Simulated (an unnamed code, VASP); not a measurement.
**Te2Mo (zigzag MoTe2 ribbon N=3 bare edges): VASP beside the unnamed code**

One calculation is typed for both programs; each brings its own data sets. How far apart do they land? Of the first pair: The structure shown is the start of the unnamed-code relaxation below; VASP solves that cell, so the two are compared at the walk's first step.

Method: plane waves, with VASP 6.6.1 beside it; PBE, in the unnamed code.

## Step 1: The structure

The cell holds 9 atoms: 3 Mo and 6 Te. Cell: a = 14.174 Å, b = 10.620 Å, c = 3.550 Å, α = 90.0°, β = 90.0°, γ = 90.0°. Vacuum lies along a and b. The structure's axis is c.

## Step 2: unnamed code: relaxation, PBE

The unnamed code runs on its default PAW (the set named soft_2) files.

The two programs are compared at the cell with which this relaxation starts, whose forces are those of its first step.

Input file input.yaml:

```yaml
crystal:
  lattice:
    - [14.174, 0.0, 0.0]
    - [0.0, 10.62, 0.0]
    - [0.0, 0.0, 3.55]
  atoms:
    - { symbol: Mo, position: [0.246931, 0.5, 0.0], spin: 0.6 }
    - { symbol: Te, position: [0.536135665, 0.670433145, 0.0] }
    - { symbol: Te, position: [0.536135665, 0.329566855, 0.0] }
    - { symbol: Mo, position: [0.680737997, 0.5, 0.0], spin: 0.6 }
    - { symbol: Te, position: [0.319232166, 0.670433145, 0.5] }
    - { symbol: Te, position: [0.319232166, 0.329566855, 0.5] }
    - { symbol: Mo, position: [0.463834499, 0.5, 0.5] }
    - { symbol: Te, position: [0.753039163, 0.670433145, 0.5] }
    - { symbol: Te, position: [0.753039163, 0.329566855, 0.5] }
magnetization:
  spin_polarized: true
kpoints:
  mp_grid: { grid: [1, 1, 23] }
scf:
  occupations: { method: fermi_dirac, width: 0.05 }
hamiltonian:
  xc: pbe
relax:
  cell: { fix: [a, b, alpha, beta, gamma] }
  max_steps: 60
```

The run is started by

```bash
> dft run input.yaml --threads 4 --pin off --max-ram 16384MiB --backend cpu --events-out ev --progress --plain --runs-dir out
```

Numbers of over 12 decimals in the logs are rounded to 6 here.

Output:

```text
Engine: dft, aarch64-unknown-linux-gnu
Pseudopotentials: kind: paw
Pseudopotential: Mo, paw, valence charge 14, recommended cutoff 420 eV (normal), Mo.paw
Pseudopotential: Te, paw, valence charge 16, recommended cutoff 420 eV (normal), Te.paw
Functional definition: PBE
  parameter kappa = 0.804
  parameter beta = 0.066725
  exchange = pbe_x(kappa = kappa, mu = beta*pi^2/3)
  correlation = pbe_c(beta = beta)
Crystal: 9 atoms, lattice volume = 534.374 Å³
Basis set: ecut = 420 eV, 10427 PW (Γ), exchange–correlation on 192×144×48 points (8 copies of the dense FFT grid, shifted against one another)
Bands: 84, of which v1, the nominal top of the filled ones, is band 69 counted from 1 (68 counted from 0)
Symmetry: 4 space group operations
Space group: Pmm2 (ITA 25), of the structure as read, at distance tolerance 8.1e-5 Å
Magnetic group: BNS 25.57 (UNI 155), of the structure as read, at distance tolerance 8.1e-5 Å
k-points: 12 of 23
Non-local potential: Mo, projectors of the file, l = 0: 3, l = 1: 2, l = 2: 2, l = 3: 1
Non-local potential: Te, projectors of the file, l = 0: 2, l = 1: 2, l = 2: 2, l = 3: 2
PAW form: soft (Blöchl's): semilocal exchange-correlation on the pseudo side does not see the compensation charge
PAW one-centre angular grid: Mo, 590 points (default); XC on 64 Gauss nodes
PAW one-centre angular grid: Te, 590 points (default); XC on 64 Gauss nodes
Initial density: superposition of atomic densities (neutral atoms: chi_scale 0, normalization atom)
Starting moments: Σ|m| = 1.2 μB on 2 of 9 sites
Initial wavefunctions: pseudopotential atomic-orbital guess
Functional: x = pbe(κ = 0.804, μ = 0.219515), c = pbe(β = 0.066725)
SCF iter   1: F=—  HF=-56748.742801 eV  |F-HF|=—  |Δ(HF+E_count)|=         —  Δρ=1.70e-2 (↑1.70e-2 ↓1.57e-2)  dr2=1.23e1  dr2_m=2.54e-2  M=0.568 μB ∫|m|=1.141 μB  β_m=0.30  ethr=3.10e-3  ⟨swp⟩=8.2  Hψ=7982  notcnv=0
Mixer restart at iter 1: flushing history
preconditioner: auto → LDOS  [metal: Δε(μ)=0.036 eV  Ē_g=6.963 eV  σ=0.050 eV  W_gap=0.17  n_scr=96 (ndim 8)  ℏωp=11.8 eV  f_vac=0.493  D(μ)=3.24/eV (n_scr^D=10)]
spin=Collinear: LDOS preconditioning applied to the charge; magnetization (m = ρ↑ − ρ↓) channel mixes plain (no charge-response kernel on spin).
SCF iter   2: F=—  HF=-56746.707043 eV  |F-HF|=—  |Δ(HF+E_count)|=    2.04e0  Δρ=8.60e-3 (↑8.60e-3 ↓8.09e-3)  dr2=2.68e0  dr2_m=1.52e-2  M=0.489 μB ∫|m|=1.159 μB  β_m=0.40  ethr=3.10e-3  ⟨swp⟩=3.0  Hψ=3243  notcnv=0  defer=78
SCF iter   3: F=—  HF=-56746.299251 eV  |F-HF|=—  |Δ(HF+E_count)|=   4.08e-1  Δρ=3.71e-3 (↑3.64e-3 ↓3.71e-3)  dr2=4.29e-1  dr2_m=7.68e-3  M=0.514 μB ∫|m|=1.217 μB  β_m=0.54  ethr=1.94e-3  ⟨swp⟩=2.7  Hψ=2730  notcnv=0  defer=78
SCF iter   4: F=—  HF=-56746.289308 eV  |F-HF|=—  |Δ(HF+E_count)|=   9.94e-3  Δρ=1.74e-3 (↑1.74e-3 ↓1.58e-3)  dr2=4.99e-2  dr2_m=3.78e-3  M=0.501 μB ∫|m|=1.277 μB  β_m=0.71  ethr=3.11e-4  ⟨swp⟩=2.9  Hψ=2552  notcnv=0  defer=66
SCF iter   5: F=—  HF=-56746.329408 eV  |F-HF|=—  |Δ(HF+E_count)|=         —  Δρ=2.81e-3 (↑2.81e-3 ↓2.34e-3)  dr2=2.54e-2  dr2_m=3.05e-2  M=0.668 μB ∫|m|=1.645 μB  β_m=0.71  ethr=3.62e-5  ⟨swp⟩=2.4  Hψ=3148  notcnv=0  defer=58
SCF iter   6: F=—  HF=-56746.345251 eV  |F-HF|=—  |Δ(HF+E_count)|=   1.58e-2  Δρ=2.52e-3 (↑2.52e-3 ↓1.92e-3)  dr2=3.67e-2  dr2_m=2.29e-2  M=0.766 μB ∫|m|=1.933 μB  β_m=0.41  ethr=1.84e-5  ⟨swp⟩=2.2  Hψ=2840  notcnv=0  defer=58
SCF iter   7: F=—  HF=-56746.354458 eV  |F-HF|=—  |Δ(HF+E_count)|=   9.21e-3  Δρ=1.53e-3 (↑1.53e-3 ↓1.22e-3)  dr2=2.58e-2  dr2_m=8.05e-3  M=0.840 μB ∫|m|=2.211 μB  β_m=0.63  ethr=1.84e-5  ⟨swp⟩=2.5  Hψ=3537  notcnv=0  defer=58
SCF iter   8: F=—  HF=-56746.352620 eV  |F-HF|=—  |Δ(HF+E_count)|=   1.84e-3  Δρ=6.21e-4 (↑6.20e-4 ↓6.21e-4)  dr2=5.46e-3  dr2_m=1.18e-3  M=0.933 μB ∫|m|=2.545 μB  β_m=0.69  ethr=1.84e-5  ⟨swp⟩=2.6  Hψ=4136  notcnv=0  defer=58
SCF iter   9: F=—  HF=-56746.354752 eV  |F-HF|=—  |Δ(HF+E_count)|=   2.13e-3  Δρ=3.90e-4 (↑3.90e-4 ↓3.44e-4)  dr2=7.53e-4  dr2_m=6.27e-4  M=0.890 μB ∫|m|=2.392 μB  β_m=0.79  ethr=3.95e-6  ⟨swp⟩=2.4  Hψ=3763  notcnv=0  defer=64
[...]
the starting moments were not kept: the SCF closed with an absolute magnetisation of 2.7e-5 μB, where they sum to 1.2 μB in size (2 sites). That is at most 0.1 of that sum. Measured as dr2_m measures the in/out step, that magnetisation stands 3.4e-11 eV from none, at or under the dr2_threshold of 9.0e-11 eV: it is no larger than a step whose dr2_m would equal this threshold.
SCF 12 converged in 12 iterations: F = -56747.172747 eV  dr2 = 8.08e-11
relax step  12: F+E_penalty+E_count = -56747.17274749 eV  Δ(F+E_penalty+E_count) = -9.900e-5 eV  max|allowed force component| = 1.422e-3 eV/Å  Δτ_max = 0.0026 Å  P = +0.024 GPa  Ω = 512.794 Å³  energy of the carried Pulay correction = +1.740e-3 eV  fix = [a, b, alpha, beta, gamma]  reactions: a -0.027, b +0.098 GPa  (12 SCF iters, accepted)
Initial wavefunctions: pseudopotential atomic-orbital guess (no wavefunctions were taken with the density)
[...]
SCF iter   3: F=—  HF=-56747.170969 eV  |F-HF|=—  |Δ(HF+E_count)|=   3.25e-7  Δρ=3.00e-6 (↑3.00e-6 ↓2.99e-6)  dr2=3.51e-7  dr2_m=6.08e-13  M=0.000 μB ∫|m|=0.000 μB  β_m=0.50  ethr=1.91e-10  ⟨swp⟩=2.0  Hψ=3689  notcnv=0
SCF iter   4: F=—  HF=-56747.170969 eV  |F-HF|=—  |Δ(HF+E_count)|=   3.72e-9  Δρ=1.75e-6 (↑1.74e-6 ↓1.75e-6)  dr2=1.36e-7  dr2_m=5.50e-13  M=0.000 μB ∫|m|=0.000 μB  β_m=0.51  ethr=1.91e-10  ⟨swp⟩=2.0  Hψ=2290  notcnv=0
SCF iter   5: F=—  HF=-56747.170969 eV  |F-HF|=—  |Δ(HF+E_count)|=   1.51e-8  Δρ=1.28e-6 (↑1.28e-6 ↓1.28e-6)  dr2=1.24e-7  dr2_m=4.67e-13  M=0.000 μB ∫|m|=0.000 μB  β_m=0.39  ethr=9.87e-11  ⟨swp⟩=2.0  Hψ=2170  notcnv=0
SCF iter   6: F=—  HF=-56747.170969 eV  |F-HF|=—  |Δ(HF+E_count)|=   4.75e-9  Δρ=4.20e-7 (↑4.17e-7 ↓4.20e-7)  dr2=1.17e-8  dr2_m=4.14e-13  M=0.000 μB ∫|m|=0.000 μB  β_m=0.60  ethr=8.97e-11  ⟨swp⟩=1.0  Hψ=2016  notcnv=0
SCF iter   7: F=—  HF=-56747.170969 eV  |F-HF|=—  |Δ(HF+E_count)|=  5.75e-10  Δρ=9.59e-8 (↑9.59e-8 ↓9.50e-8)  dr2=5.13e-10  dr2_m=2.99e-13  M=0.000 μB ∫|m|=0.000 μB  β_m=0.69  ethr=8.51e-12  ⟨swp⟩=2.0  Hψ=2234  notcnv=0
SCF iter   8: F=—  HF=-56747.170969 eV  |F-HF|=—  |Δ(HF+E_count)|=  3.49e-10  Δρ=3.29e-8 (↑3.29e-8 ↓2.58e-8)  dr2=4.08e-11  dr2_m=2.46e-13  M=0.000 μB ∫|m|=0.000 μB  β_m=0.72  ethr=1.00e-12  ⟨swp⟩=2.0  Hψ=2532  notcnv=0
SCF iter   9: F=—  HF=-56747.170969 eV  |F-HF|=—  |Δ(HF+E_count)|=  2.91e-11  Δρ=1.61e-8 (↑1.61e-8 ↓1.24e-8)  dr2=1.08e-11  dr2_m=1.93e-13  M=0.000 μB ∫|m|=0.000 μB  β_m=0.79  ethr=1.00e-12  ⟨swp⟩=1.0  Hψ=2016  notcnv=0
SCF iter  10: F=-56747.170969 eV  HF=-56747.170969 eV  |F-HF|=0.00e0  |Δ(HF+E_count)|=  2.91e-11  Δρ=2.25e-8 (↑2.25e-8 ↓1.74e-8)  dr2=2.79e-11  dr2_m=1.25e-13  M=0.000 μB ∫|m|=0.000 μB  ethr=1.00e-12  ⟨swp⟩=3.0  Hψ=5249  notcnv=0
the starting moments were not kept: the SCF closed with an absolute magnetisation of 1.0e-5 μB, where they sum to 1.2 μB in size (2 sites). That is at most 0.1 of that sum. Measured as dr2_m measures the in/out step, that magnetisation stands 5.8e-12 eV from none, at or under the dr2_threshold of 9.0e-11 eV: it is no larger than a step whose dr2_m would equal this threshold.
SCF 13 converged in 10 iterations: F = -56747.170969 eV  dr2 = 2.79e-11
relax step  13: F+E_penalty+E_count = -56747.17096922 eV  Δ(F+E_penalty+E_count) = +1.778e-3 eV  max|allowed force component| = 1.349e-3 eV/Å  Δτ_max = 0.0000 Å  P = +0.024 GPa  Ω = 512.794 Å³  fix = [a, b, alpha, beta, gamma]  reactions: a -0.026, b +0.098 GPa  stress off target by 7.23e-4 GPa on what of the cell is left free  SCF on the basis re-selected at this cell (its energy is not comparable with the rows above)  (10 SCF iters)
basis re-selected at this cell: Δ(F+E_penalty+E_count) = +1.778e-3 eV, ΔP = +0.000 GPa vs the last step (what re-selecting the basis moved, of the pressure what is left beyond the Pulay correction that the steps carried, after the strain that the cell walked since its last selection, with what the two solves' SCF thresholds leave and, on support functions, any second-order correction that the steps lacked; it is no m [...]
SCF converged after 10 iterations
Magnetization: 0.0000 μB (69.0000 up, 69.0000 down)
Absolute magnetization: 0.0000 μB (∫|ρ↑−ρ↓|, with the PAW one-centre terms)
Spin contamination: 0.0000 ħ² per cell (⟨S²⟩ above its minimum at these occupations)
Per-site moments (μB) at R_I (Å): [(-8.191434505480498e-7, 1.097720), (-5.795100412147153e-8, 1.141004), (-5.7951003967108766e-8, 1.141004), (-9.695775691973215e-7, 1.115375), (-9.285161557077152e-8, 1.116247), (-9.28516155458004e-8, 1.116247), (5.395965987349511e-7, 1.097720), (1.6925463626145628e-6, 1.115375), (1.6925463627127017e-6, 1.115375)]
Free energy (F): -56747.170969 eV
Harris-Foulkes:  -56747.170969 eV  (|F-HF|=0.00e0)
Internal energy: -56747.124071 eV  (E = F + TS)
E sigma→0 (E₀):  -56747.147520 eV
Entropy (-TS):   -0.046898 eV (-5.211 meV/atom)
Fermi energy:    3.038676 eV
--- Per-component energies (eV) ---
  E_band       = -3032.420553
  E_kinetic    = 2405.218880
  E_local      = -41203.202262  (includes V_loc(G=0)·N_el)
  E_nonlocal   = -1428.414528
  E_hartree    = 20607.818777
  E_xc         = -1292.470167
  E_vxc        = -1306.593349  (∫ρ·V_xc dr)
  E_paw        = -37580.361260  (= ΣΔE_a)
  E_vpaw       = -2715.065596  (= ΣTr[D̂ρ^β])
  E_aug_tail   = -0.000955  (compensation charges beyond the density's cutoff)
  E_ewald      = 1744.287444
  E_smearing   = -0.046898  (= −TS)
  E_closure    = 0.000000  (closes the sum)
  Σ components = -56747.170969   (vs F -56747.170969, Δ=0.00e0)
--- Forces (eV/Å), atoms counted from 1 ---
  atom   1  Mo     0.00005846     0.00000000     0.00000000
  atom   2  Te    -0.00104253     0.00120956     0.00000000
  atom   3  Te    -0.00104253    -0.00120956     0.00000000
  atom   4  Mo     0.00134904     0.00000000     0.00000000
  atom   5  Te     0.00018569     0.00031860     0.00000000
  atom   6  Te     0.00018569    -0.00031860     0.00000000
  atom   7  Mo     0.00021749     0.00000000     0.00000000
  atom   8  Te     0.00004525    -0.00045054     0.00000000
  atom   9  Te     0.00004525     0.00045054     0.00000000
  max |Σ_I F_I| component: 1.82e-6 eV/Å
--- Stress (GPa, compression-positive) ---
       -0.026304       0.000000       0.000000
        0.000000       0.098364       0.000000
        0.000000       0.000000      -0.000723
  P = ⅓ Tr σ = 0.0238 GPa (0.238 kbar)
--- Relaxed structure (12 steps of the walk, 9 accepted, 1 SCFs on fresh bases) ---
  F+E_penalty+E_count = -56747.17096922 eV   max|allowed force component| = 1.349e-3 eV/Å   (the final SCF, on the basis selected at the relaxed cell)
  cell:  # Å, volume = 512.7945 Å³
    - [14.174, 0.0, 0.0]
    - [0.0, 10.62, 0.0]
    - [0.0, 0.0, 3.406641]
  atoms:
    - { symbol: Mo, position: [0.298584, 0.500000, 0.0] }
    - { symbol: Te, position: [0.533465, 0.670191, 0.0] }
    - { symbol: Te, position: [0.533465, 0.329809, 0.0] }
    - { symbol: Mo, position: [0.681192, 0.500000, 0.0] }
    - { symbol: Te, position: [0.297159, 0.697987, 0.5] }
    - { symbol: Te, position: [0.297159, 0.302013, 0.5] }
    - { symbol: Mo, position: [0.442833, 0.500000, 0.5] }
    - { symbol: Te, position: [0.762231, 0.665537, 0.5] }
    - { symbol: Te, position: [0.762231, 0.334463, 0.5] }
```

Elapsed: 10 min, on 4 threads of Arm Neoverse V1, shared host; peak memory 1.6 GiB.

Reading the cycles: dr2 is the Hartree energy of the density residual (eV), the measure of convergence; HF is the Harris–Foulkes estimate of the energy, which meets the free energy F at convergence.

[end of part 1 of 2]

[Lines on the potential files, build, host, timing and source positions are cut from VASP's logs without a mark.]

[Logs are printed without paths, hosts, clocks, repeated set-up lines and the standing remarks that a program may print on its own settings, such as how far it seeks lower states.]

[Hosts, paths, dates, database ids (printed as entryN), source tags and the programs' standing remarks are cut or masked in the printed files.]

[VASP runs that did not converge can be left out without a line of their own.]
